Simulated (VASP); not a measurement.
Given:

```xyz
2
Lattice="0.0000 2.5735 2.6758 2.5288 0.0000 2.6758 2.5288 2.5735 0.0000" Properties=species:S:1:pos:R:3 pbc="T T T"
Mg     0.0000     0.0000     0.0000
S      2.5897     2.5735     2.6758
```

These are PBE GGA, VASP's PBE PAW potentials (set 64) (plane waves; VASP 6.6.1) values and carry that method's errors. Numerical set-up: 400 eV cut-off, 8×8×8 Γ-centred mesh, Gaussian smearing of 0.050 eV, potentials Mg S.

Question: Give the force on each atom (eV/Å).

Answer: 
```csv
atom,Fx,Fy,Fz
Mg1,0.290,0.000,0.000
S2,-0.290,0.000,0.000
```

Question: Give the stress tensor in GPa (positive for a compressed cell).

Answer: 
```
 5.56   0.00   0.00
 0.00   2.71   0.00
 0.00   0.00  -1.21
```
The pressure is its mean diagonal, 2.36 GPa.

The compound is MgS in the rock salt structure. The cell was not relaxed at this level, atoms are displaced from their ideal sites.
